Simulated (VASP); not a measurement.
Calculation: SCAN meta-GGA, VASP's PBE PAW potentials (set 64) (plane waves; VASP).

VASP ran on this input.

KPOINTS:
```
K-points
0
gamma
  16 16 16
0 0 0
```

KPOINTS_OPT:
```
k-points along high-symmetry lines
10
Line-mode
Reciprocal
  0.000000   0.000000   0.000000 ! GAMMA
  0.500000   0.000000   0.500000 ! X

  0.500000   0.000000   0.500000 ! X
  0.625000   0.250000   0.625000 ! U

  0.375000   0.375000   0.750000 ! K
  0.000000   0.000000   0.000000 ! GAMMA

  0.000000   0.000000   0.000000 ! GAMMA
  0.500000   0.500000   0.500000 ! L

  0.500000   0.500000   0.500000 ! L
  0.500000   0.250000   0.750000 ! W

  0.500000   0.250000   0.750000 ! W
  0.500000   0.000000   0.500000 ! X
```

INCAR:
```
ISIF=2
NELM=100
ISMEAR=-5   ! tetrahedra, Bloechl
EDIFF=1E-7
LORBIT=11   ! lm-projected
LWAVE=.FALSE.
LMAXMIX=6
PREC=Accurate
LASPH=.TRUE.   ! aspherical one-centre terms
NEDOS=601   ! DOS grid
METAGGA=SCAN
LREAL=.FALSE.
ENCUT=520   ! plane-wave cut-off (eV)
LCHARG=.FALSE.
LMIXTAU=.TRUE.
ALGO=Normal   ! blocked Davidson
SYSTEM=TaC
```

POSCAR:
```
TaC
1
   -0.0000000000     2.2232351739     2.2232351739
    2.2232351739     0.0000000000     2.2232351739
    2.2232351739     2.2232351739     0.0000000000
Ta C
1 1
Direct
  0.0000000000   0.0000000000   0.0000000000
  0.5000000000   0.5000000000   0.5000000000
```

POTCAR, in this order: Ta_pv C (PBE.64 set). Program: vasp_std.

Unless said otherwise, spin-orbit coupling is left out, though it shifts the bands of the heavy elements here.

Problem. Predict the energy per atom (σ→0), band gap (over mesh and band path).

Solution. 
```json
{
 "energy per atom (σ→0)": "-38.935 eV/atom",
 "band gap (over mesh and band path)": "none (metal, semimetal or under 0.01 eV)"
}
```

File OSZICAR:
```
...
DAV:  18    -0.778690111937E+02   -0.38507E-05   -0.55065E-07  3779   0.115E-02    0.178E-03
DAV:  19    -0.778690120860E+02   -0.89230E-06   -0.65228E-07  3388   0.106E-02    0.694E-04
DAV:  20    -0.778690128468E+02   -0.76076E-06   -0.47016E-08  1646   0.223E-03    0.221E-04
DAV:  21    -0.778690138250E+02   -0.97826E-06   -0.32346E-08  1640   0.236E-03    0.201E-04
DAV:  22    -0.778690139635E+02   -0.13843E-06   -0.35568E-09  1622   0.797E-04    0.807E-05
DAV:  23    -0.778690139511E+02    0.12376E-07   -0.11893E-09  1607   0.347E-04
   1 F= -.77869014E+02 E0= -.77869014E+02  d E =0.000000E+00
       N       E                     dE             ncg
```

The compound is TaC in the rock salt structure. It was relaxed first. The electron count is odd and the run is not spin-polarised, which forces a metal.
